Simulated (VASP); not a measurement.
Level of theory: PBE GGA, VASP's PBE PAW potentials (set 64) (plane waves; VASP).

The input files of a VASP run:

INCAR:
```
SYSTEM=C31Si31
PREC=Normal; ENCUT=400; LREAL=Auto
LASPH=.TRUE.; ISYM=0; NELECT=250.0
EDIFF=1E-5; NELM=100; NELMIN=4
ALGO=Fast
ISMEAR=0; SIGMA=0.05
GGA=PE
IBRION=2; NSW=60; ISIF=2
EDIFFG=-0.03
LWAVE=.FALSE.; LCHARG=.FALSE.
```

POSCAR:
```
C31Si31
1
    8.7583314355     0.0000000000     0.0000000000
    0.0000000000     8.7583314355    -0.0000000000
   -0.0000000000    -0.0000000000     8.7583314355
Si C
31 31
Direct
  0.5000000000   0.0000000000   0.0000000000
  0.7500000000   0.2500000000   0.0000000000
  0.7500000000   0.0000000000   0.2500000000
  0.0000000000   0.0000000000   0.0000000000
  0.2500000000   0.2500000000   0.0000000000
  0.5000000000   0.5000000000   0.0000000000
  0.7500000000   0.7500000000   0.0000000000
  0.2500000000   0.0000000000   0.2500000000
  0.5002750000   0.2554940000   0.2473280000
  0.7526190000   0.4985330000   0.2498130000
  0.5000000000   0.0000000000   0.5000000000
  0.7449250000   0.2514860000   0.4952620000
  0.7500000000   0.0000000000   0.7500000000
  0.0000000000   0.5000000000   0.0000000000
  0.2500000000   0.7500000000   0.0000000000
  0.0000000000   0.2500000000   0.2500000000
  0.2549640000   0.4956990000   0.2537770000
  0.5033510000   0.7522900000   0.2500750000
  0.0000000000   0.0000000000   0.5000000000
  0.2445000000   0.2510120000   0.5022010000
  0.7458130000   0.7474860000   0.5017320000
  0.2500000000   0.0000000000   0.7500000000
  0.5026710000   0.2479020000   0.7465270000
  0.7511670000   0.4954090000   0.7555500000
  0.0000000000   0.7500000000   0.2500000000
  0.0000000000   0.5000000000   0.5000000000
  0.2518520000   0.7482540000   0.4974030000
  0.0000000000   0.2500000000   0.7500000000
  0.2517840000   0.5010360000   0.7545190000
  0.4986510000   0.7453220000   0.7451110000
  0.0000000000   0.7500000000   0.7500000000
  0.6250000000   0.1250000000   0.1250000000
  0.8750000000   0.3750000000   0.1250000000
  0.8750000000   0.1250000000   0.3750000000
  0.1250000000   0.1250000000   0.1250000000
  0.3750000000   0.3750000000   0.1250000000
  0.6250000000   0.6250000000   0.1250000000
  0.8750000000   0.8750000000   0.1250000000
  0.3750000000   0.1250000000   0.3750000000
  0.8750000000   0.6250000000   0.3750000000
  0.6250000000   0.1250000000   0.6250000000
  0.8750000000   0.3750000000   0.6250000000
  0.8750000000   0.1250000000   0.8750000000
  0.1250000000   0.6250000000   0.1250000000
  0.3750000000   0.8750000000   0.1250000000
  0.1250000000   0.3750000000   0.3750000000
  0.3739950000   0.6268990000   0.3697100000
  0.6250000000   0.8750000000   0.3750000000
  0.1250000000   0.1250000000   0.6250000000
  0.3734070000   0.3766540000   0.6219150000
  0.6233090000   0.6273450000   0.6290460000
  0.8750000000   0.8750000000   0.6250000000
  0.3750000000   0.1250000000   0.8750000000
  0.6250000000   0.3750000000   0.8750000000
  0.8750000000   0.6250000000   0.8750000000
  0.1250000000   0.8750000000   0.3750000000
  0.1250000000   0.6250000000   0.6250000000
  0.3750000000   0.8750000000   0.6250000000
  0.1250000000   0.3750000000   0.8750000000
  0.3750000000   0.6250000000   0.8750000000
  0.6250000000   0.8750000000   0.8750000000
  0.1250000000   0.8750000000   0.8750000000
```

File KPOINTS:
```
Automatic
0
gamma
1 1 1
```

POTCAR, in this order: Si C (PBE.64 set). Program: vasp_gam.

The cell is charged, with a uniform compensating background. The supercell is sampled at Γ alone, which is coarse: total energies, pressure and levels can be off, energies of defects by several tenths of an eV.

Problem. What does the run give for the energy per atom (σ→0)?

Solution. 
```
Item                            Value
---------------------  --------------
energy per atom (σ→0)  -7.085 eV/atom
```

File OSZICAR:
```
...
RMM:   4    -0.439263363194E+03   -0.17575E-07   -0.57141E-08    54   0.161E-03
  13 F= -.43926336E+03 E0= -.43926332E+03  d E =-.111098E-02
       N       E                     dE             d eps       ncg     rms          rms(c)
DAV:   1    -0.439263753614E+03   -0.39044E-03   -0.76759E-02   332   0.739E-01    0.717E-02
RMM:   2    -0.439263780409E+03   -0.26794E-04   -0.12217E-03   314   0.877E-02    0.318E-02
RMM:   3    -0.439263771337E+03    0.90714E-05   -0.24333E-04   317   0.358E-02    0.169E-02
RMM:   4    -0.439263772640E+03   -0.13022E-05   -0.59196E-05   264   0.164E-02
  14 F= -.43926377E+03 E0= -.43926373E+03  d E =-.409446E-03
```

The cell is a supercell with a defect, built from SiC (zinc blende): vac_Si-vac_C, charge -2. The run is not spin-polarised, so no state with unpaired spins was tried.
